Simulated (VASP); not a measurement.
# Adsorption sites of S on Pd(111), part 4 of 8

Which site of Pd(111) does S prefer, and what does it do to the work function?

VASP 6.6.1, plane waves and PAW; the level of theory is named at each step.

So far. Step 6 (Relaxing the atoms): The run ended after 2 ionic steps, 0.037 eV below its first step, once the forces on the free atoms met EDIFFG = -0.03. Step 6 (Relaxing the atoms): Energy at zero smearing: -34.82784 eV.

**7. Relaxing the adsorbate, site ontop**

This step: PBEsol; plane waves and PAW (Pd, S) (VASP 6.6.1).

System of this step: Pd12S (Pd(111)). The cell holds 13 atoms: 12 Pd and 1 S. Cell: a = 5.475 Å, b = 5.475 Å, c = 19.471 Å, α = 90.0°, β = 90.0°, γ = 60.0°. It derives from Pd. S over the ontop site of Pd(111). Vacuum lies along c.

The adsorbate starts over a high-symmetry site, and it relaxes with the upper layers within that symmetry.

The input, INCAR:

```
SYSTEM = Pd12S
PREC = Normal
ENCUT = 320
EDIFF = 1E-05
NELM = 120
ISMEAR = 1
SIGMA = 0.15
LREAL = Auto
ALGO = Fast
GGA = PS
NBANDS = 78
LASPH = .TRUE.
LORBIT = 11
LWAVE = .FALSE.
LCHARG = .FALSE.
KPAR = 4
IBRION = 2
NSW = 50
ISIF = 2
EDIFFG = -0.03
POTIM = 0.4
MAXMIX = 40
IDIPOL = 3
LDIPOL = .TRUE.
DIPOL = 0.5 0.5 0.516
```

The input, POSCAR:

```
Pd12S
1.0
    5.4754143377      0.0000000000      0.0000000000
    2.7377071689      4.7418479127      0.0000000000
    0.0000000000      0.0000000000     19.4706570859
Pd S
12 1
Selective dynamics
Direct
    0.1666666700      0.1666666700      0.3851950100  F F F
    0.6666666700      0.1666666700      0.3851950100  F F F
    0.1666666700      0.6666666700      0.3851950100  F F F
    0.6666666700      0.6666666700      0.3851950100  F F F
    0.8333333300      0.3333333300      0.5000000000  T T T
    0.3333333300      0.3333333300      0.5000000000  T T T
    0.8333333300      0.8333333300      0.5000000000  T T T
    0.3333333300      0.8333333300      0.5000000000  T T T
    0.0000000000      0.0000000000      0.6148049900  T T T
    0.5000000000      0.0000000000      0.6148049900  T T T
    0.0000000000      0.5000000000      0.6148049900  T T T
    0.5000000000      0.5000000000      0.6148049900  T T T
    0.0000000000      0.0000000000      0.7123877300  T T T
```

The input, KPOINTS:

```
Automatic mesh
0
Gamma
6 6 1
0 0 0
```

The projector-augmented-wave data sets are Pd and S (PBE family, release 64).

The run is started by

```sh
$ mpirun -np 4 vasp_std
```

The log of the run:

```text
[banner, memory and clock lines left out]
running    4 mpi-ranks, on    1 nodes
 distrk:  each k-point on    1 cores,    4 groups
 distr:  one band on    1 cores,    1 groups

 POSCAR found type information on POSCAR PdS
 POSCAR found :  2 types and      13 ions
 [... a notice as in an earlier step ...]

 LDA part: xc-table for (Slater+PW92), standard interpolation
 POSCAR, INCAR and KPOINTS ok, starting setup
 FFT: planning ... GRIDC
 FFT: planning ... GRID_SOFT
 FFT: planning ... GRID
 WAVECAR not read
 entering main loop
       N       E                     dE             d eps       ncg     rms          rms(c)
DAV:   1     0.652924751439E+03    0.65292E+03   -0.44720E+04  1108   0.954E+02
DAV:   2    -0.367964950753E+02   -0.68972E+03   -0.65150E+03  1298   0.251E+02
DAV:   3    -0.735055974423E+02   -0.36709E+02   -0.33834E+02  1248   0.554E+01
DAV:   4    -0.744769036538E+02   -0.97131E+00   -0.96729E+00  1178   0.975E+00
DAV:   5    -0.745235841028E+02   -0.46680E-01   -0.46672E-01  1410   0.199E+00    0.297E+01
RMM:   6    -0.753359464459E+02   -0.81236E+00   -0.17002E+01  1092   0.151E+01    0.254E+01
RMM:   7    -0.910892318285E+02   -0.15753E+02   -0.14555E+01  1094   0.113E+01    0.314E+01
RMM:   8    -0.766687210174E+02    0.14421E+02   -0.15738E+01  1099   0.130E+01    0.209E+01
RMM:   9    -0.710508105029E+02    0.56179E+01   -0.74127E+00  1095   0.101E+01    0.964E+00
RMM:  10    -0.712088576066E+02   -0.15805E+00   -0.23547E+00  1094   0.534E+00    0.929E+00
RMM:  11    -0.703159668528E+02    0.89289E+00   -0.10573E+00  1094   0.369E+00    0.581E+00
RMM:  12    -0.700829120024E+02    0.23305E+00   -0.22056E-01  1095   0.153E+00    0.253E+00
RMM:  13    -0.701105345247E+02   -0.27623E-01   -0.94965E-02  1093   0.106E+00    0.276E+00
RMM:  14    -0.700672597673E+02    0.43275E-01   -0.39159E-02  1096   0.753E-01    0.180E+00
RMM:  15    -0.700600808466E+02    0.71789E-02   -0.26707E-02  1099   0.529E-01    0.105E+00
RMM:  16    -0.700495929131E+02    0.10488E-01   -0.93661E-03  1094   0.325E-01    0.814E-01
RMM:  17    -0.700446477482E+02    0.49452E-02   -0.45223E-03  1096   0.236E-01    0.327E-01
RMM:  18    -0.700443718993E+02    0.27585E-03   -0.26070E-03  1095   0.153E-01    0.241E-01
RMM:  19    -0.700441037341E+02    0.26817E-03   -0.76564E-04  1098   0.983E-02    0.681E-02
RMM:  20    -0.700439829800E+02    0.12075E-03   -0.35952E-04  1096   0.476E-02    0.920E-02
RMM:  21    -0.700439436893E+02    0.39291E-04   -0.14011E-04   972   0.266E-02    0.678E-02
RMM:  22    -0.700440215687E+02   -0.77879E-04   -0.10935E-04   949   0.219E-02    0.193E-02
RMM:  23    -0.700441934376E+02   -0.17187E-03   -0.31161E-05   744   0.151E-02    0.202E-02
RMM:  24    -0.700443479472E+02   -0.15451E-03   -0.30176E-05   723   0.107E-02    0.109E-02
RMM:  25    -0.700444923590E+02   -0.14441E-03   -0.11472E-05   655   0.772E-03    0.670E-03
RMM:  26    -0.700446168005E+02   -0.12444E-03   -0.59887E-06   587   0.540E-03    0.107E-02
RMM:  27    -0.700446509843E+02   -0.34184E-04   -0.15962E-06   377   0.332E-03    0.505E-03
RMM:  28    -0.700446748930E+02   -0.23909E-04   -0.20706E-06   458   0.350E-03    0.305E-03
RMM:  29    -0.700446792558E+02   -0.43629E-05   -0.54617E-07   205   0.212E-03
   1 F= -.70044679E+02 E0= -.70038645E+02  d E =-.700447E+02
 curvature:   0.00 expect dE= 0.000E+00 dE for cont linesearch  0.000E+00
 trial: gam= 0.00000 g(F)=  0.314E+01 g(S)=  0.000E+00 ort = 0.000E+00 (trialstep = 0.100E+01)
 search vector abs. value=  0.314E+01
 bond charge predicted
       N       E                     dE             d eps       ncg     rms          rms(c)
DAV:   1    -0.694808768190E+02    0.56380E+00   -0.50637E+02  1092   0.611E+01    0.879E+00
RMM:   2    -0.707431619747E+02   -0.12623E+01   -0.82853E+00  1096   0.104E+01    0.801E+00
RMM:   3    -0.705786058504E+02    0.16456E+00   -0.17102E+00  1099   0.464E+00    0.579E+00
RMM:   4    -0.707015897719E+02   -0.12298E+00   -0.54871E-01  1135   0.262E+00    0.727E+00
RMM:   5    -0.702922234425E+02    0.40937E+00   -0.19263E-01  1099   0.156E+00    0.349E+00
RMM:   6    -0.701862308858E+02    0.10599E+00   -0.62122E-02  1102   0.820E-01    0.286E+00
RMM:   7    -0.701073333991E+02    0.78897E-01   -0.34083E-02  1102   0.540E-01    0.174E+00
RMM:   8    -0.700712646338E+02    0.36069E-01   -0.36016E-02  1152   0.461E-01    0.934E-01
RMM:   9    -0.700627744493E+02    0.84902E-02   -0.18187E-02  1135   0.366E-01    0.595E-01
RMM:  10    -0.700623382946E+02    0.43615E-03   -0.24947E-02  1229   0.448E-01    0.595E-01
RMM:  11    -0.700605475506E+02    0.17907E-02   -0.85656E-03  1110   0.301E-01    0.251E-01
RMM:  12    -0.700601179455E+02    0.42961E-03   -0.16428E-03  1156   0.132E-01    0.166E-01
RMM:  13    -0.700599379727E+02    0.17997E-03   -0.37314E-04  1121   0.656E-02    0.108E-01
RMM:  14    -0.700599270694E+02    0.10903E-04   -0.14938E-04  1065   0.394E-02    0.809E-02
RMM:  15    -0.700602526318E+02   -0.32556E-03   -0.32154E-04  1178   0.542E-02    0.360E-02
RMM:  16    -0.700602616545E+02   -0.90227E-05   -0.43502E-05   834   0.230E-02
   2 F= -.70060262E+02 E0= -.70053397E+02  d E =-.155824E-01
[... from here on, the cycles between the ionic steps are left out ...]
   3 F= -.70618311E+02 E0= -.70611964E+02  d E =-.573632E+00
   4 F= -.70618444E+02 E0= -.70612099E+02  d E =-.573764E+00
   5 F= -.70631091E+02 E0= -.70625066E+02  d E =-.126471E-01
   6 F= -.70639371E+02 E0= -.70633665E+02  d E =-.209272E-01
   7 F= -.70642120E+02 E0= -.70636854E+02  d E =-.236759E-01
   8 F= -.70643465E+02 E0= -.70638067E+02  d E =-.250209E-01
   9 F= -.70652284E+02 E0= -.70647346E+02  d E =-.881974E-02
  10 F= -.70657616E+02 E0= -.70653175E+02  d E =-.141515E-01
  11 F= -.70657624E+02 E0= -.70654136E+02  d E =-.141596E-01
  12 F= -.70659600E+02 E0= -.70655602E+02  d E =-.161357E-01
  13 F= -.70664277E+02 E0= -.70660504E+02  d E =-.467629E-02
  14 F= -.70664411E+02 E0= -.70660672E+02  d E =-.481056E-02
  15 F= -.70664413E+02 E0= -.70660668E+02  d E =-.481287E-02
 curvature:  -1.07 expect dE=-0.474E-03 dE for cont linesearch -0.116E-04
 ZBRENT: accuracy reached
 trial: gam=-0.01382 g(F)=  0.442E-03 g(S)=  0.000E+00 ort = 0.569E-03 (trialstep = 0.787E+00)
 search vector abs. value=  0.432E-03
 bond charge predicted
       N       E                     dE             d eps       ncg     rms          rms(c)
DAV:   1    -0.706645601059E+02   -0.14920E-03   -0.54656E-02  1104   0.695E-01    0.478E-02
RMM:   2    -0.706645313561E+02    0.28750E-04   -0.74242E-04  1095   0.109E-01    0.740E-02
RMM:   3    -0.706646161771E+02   -0.84821E-04   -0.16452E-04  1090   0.464E-02    0.852E-02
RMM:   4    -0.706646127773E+02    0.33997E-05   -0.30277E-05   710   0.202E-02
  16 F= -.70664613E+02 E0= -.70660763E+02  d E =-.199629E-03
 trial-energy change:   -0.000200  1 .order   -0.000195   -0.000342   -0.000048
 step:   0.9142(harm=  0.9142)  dis= 0.00189  next Energy=   -70.664612 (dE=-0.199E-03)
 reached required accuracy - stopping structural energy minimisation
```

The job ended after 2.8 min (4 MPI ranks of AMD EPYC 9R45, shared host; peak memory 1.1 GiB).

From OUTCAR (step 7):

```text
   k-points           NKPTS =      7   k-points in BZ     NKDIM =      7   number of bands    NBANDS=     78

   NELECT =     126.0000    total number of electrons

 dipolmoment           0.000000      0.000000      0.051835 electrons x Angstroem

 E-fermi :   0.1255

 k-point     1 :       0.0000    0.0000    0.0000
  band No.  band energies     occupation
    ...
     55       0.0363      1.83521
     56       0.0363      1.83520
     57       0.1198      1.06416
     58       0.1645      0.57604
     59       0.1645      0.57597
     60       0.2479      0.01187
     61       0.3071     -0.07085
     62       0.3071     -0.07085
     63       0.4836     -0.00377
     64       0.4836     -0.00377
    ...

  Total      -10.5055912    -10.5055912     -0.6014619     -0.0000000     -0.0000000      0.0000000
  in kB      -33.2955246    -33.2955246     -1.9062221     -0.0000000     -0.0000000      0.0000000
  external PRESSURE =     -22.8324238 kB  Pullay stress =       0.0000000 kB

 POSITION                                       TOTAL-FORCE (eV/Angst)
 -----------------------------------------------------------------------------------
      1.36885      0.79031      7.50000         0.053262      0.030751     -0.023233
      4.10656      0.79031      7.50000        -0.053262      0.030751     -0.023233
      2.73771      3.16123      7.50000        -0.000000     -0.061501     -0.023233
      5.47541      3.16123      7.50000         0.000000      0.000000     -0.011973
      5.47541      1.59448      9.72756         0.000000      0.003089      0.006414
      2.73771      1.58062      9.76556         0.000000      0.000000      0.015334
      6.83226      3.94461      9.72756        -0.002675     -0.001544      0.006414
      4.11856      3.94461      9.72756         0.002675     -0.001544      0.006414
      0.00000      0.00000     11.80490         0.000000      0.000000      0.008099
      5.47541      4.73474     12.05668        -0.000000     -0.005845      0.008830
      6.83811      2.37448     12.05668        -0.005062      0.002923      0.008830
      4.11271      2.37448     12.05668         0.005062      0.002923      0.008830
      0.00000      0.00000     13.91046         0.000000      0.000000      0.012507
 -----------------------------------------------------------------------------------
    total drift:                               -0.000124     -0.000071     -0.075880

  FREE ENERGIE OF THE ION-ELECTRON SYSTEM (eV)
  ---------------------------------------------------
  free  energy   TOTEN  =       -70.6646127773 eV

  energy  without entropy=      -70.6530633753  energy(sigma->0) =      -70.66076298

 vacuum level on the upper side and lower side of the slab         5.824         5.461

[... 6 parts as in an earlier step ...]

[... 11 further parts left out ...]
```

CONTCAR:

```
Pd12S
   1.00000000000000
     5.4754143377000002    0.0000000000000000    0.0000000000000000
     2.7377071689000001    4.7418479126999999    0.0000000000000000
     0.0000000000000000    0.0000000000000000   19.4706570859000010
  Pd              S
    12     1
Selective dynamics
Direct
     0.1666666699999979    0.1666666699999979    0.3851950099999968   F   F   F
     0.6666666699999979    0.1666666699999979    0.3851950099999968   F   F   F
     0.1666666699999979    0.6666666699999979    0.3851950099999968   F   F   F
     0.6666666699999979    0.6666666699999979    0.3851950099999968   F   F   F
     0.8318718551529087    0.3362562796941889    0.4996009216451580   T   T   T
     0.3333333300000021    0.3333333300000021    0.5015527075303021   T   T   T
     0.8318718551529087    0.8318718551529087    0.4996009216451580   T   T   T
     0.3362562796941889    0.8318718551529087    0.4996009216451580   T   T   T
     0.0000000000000000    0.0000000000000000    0.6062918223842081   T   T   T
     0.5007491928484897    0.9985016143030205    0.6192230098741714   T   T   T
     0.9985016143030205    0.5007491928484897    0.6192230098741714   T   T   T
     0.5007491928484897    0.5007491928484897    0.6192230098741714   T   T   T
     0.0000000000000000    0.0000000000000000    0.7144322041812767   T   T   T
```

Step by step:

```tsv
step	energy less that of the first step (eV)	largest force (eV/Å)
1	0.0000	6.6452
2	-0.0156	3.7192
3	-0.5736	0.3072
4	-0.5738	0.3081
5	-0.5864	0.2247
6	-0.5947	0.1653
7	-0.5974	0.2605
8	-0.5988	0.2232
9	-0.6076	0.2059
10	-0.6129	0.2551
11	-0.6129	0.5171
12	-0.6149	0.3265
13	-0.6196	0.0615
14	-0.6197	0.0525
15	-0.6197	0.0552
16	-0.6199	0.0153
```

The atoms that moved most (Å):

```tsv
atom	dx	dy	dz	length
Pd9	0.000	0.000	-0.166	0.166
Pd11	-0.006	0.004	0.086	0.086
Pd10	0.000	-0.007	0.086	0.086
Pd12	0.006	0.004	0.086	0.086
S13	0.000	0.000	0.040	0.040
Pd6	0.000	0.000	0.030	0.030
Pd8	0.012	-0.007	-0.008	0.016
Pd5	0.000	0.014	-0.008	0.016
```

The relaxed structure:

```cif
data_structure
_symmetry_space_group_name_H-M 'P 1'
_symmetry_Int_Tables_number 1
_cell_length_a 5.4754
_cell_length_b 5.4754
_cell_length_c 19.4707
_cell_angle_alpha 90.000
_cell_angle_beta 90.000
_cell_angle_gamma 60.000
_cell_volume 505.53
loop_
_atom_site_label
_atom_site_type_symbol
_atom_site_fract_x
_atom_site_fract_y
_atom_site_fract_z
_atom_site_occupancy
Pd1 Pd 0.16667 0.16667 0.38520 1
Pd2 Pd 0.66667 0.16667 0.38520 1
Pd3 Pd 0.16667 0.66667 0.38520 1
Pd4 Pd 0.66667 0.66667 0.38520 1
Pd5 Pd 0.83187 0.33626 0.49960 1
Pd6 Pd 0.33333 0.33333 0.50155 1
Pd7 Pd 0.83187 0.83187 0.49960 1
Pd8 Pd 0.33626 0.83187 0.49960 1
Pd9 Pd 0.00000 0.00000 0.60629 1
Pd10 Pd 0.50075 0.99850 0.61922 1
Pd11 Pd 0.99850 0.50075 0.61922 1
Pd12 Pd 0.50075 0.50075 0.61922 1
S13 S 0.00000 0.00000 0.71443 1
```

This step gave:

```yaml
electronic_cycles: 143
electrons: 126
free_energy_toten: -70.6646 eV
energy_at_zero_smearing: -70.6608 eV
fermi_energy: 0.1255 eV
dipole_moment: 0, 0, 0.05183 e·Å
```

The run ended after 16 ionic steps, 0.620 eV below its first step, once the forces on the free atoms met EDIFFG = -0.03.

VASP counts the dipole in electrons times Å, so a positive number points the physical dipole along −c.

[end of part 4 of 8]

[Lines on the potential files, build, host, timing and source positions are cut from VASP's logs without a mark.]

[Logs are printed without paths, hosts, clocks, repeated set-up lines and the standing remarks that a program may print on its own settings, such as how far it seeks lower states.]

[Hosts, paths, dates, database ids (printed as entryN), source tags and the programs' standing remarks are cut or masked in the printed files.]

[Runs that stopped without an error message from VASP are left out.]

[In band tables of VASP the shares of atoms and orbitals are scaled to a sum of 1 inside the atoms' spheres.]
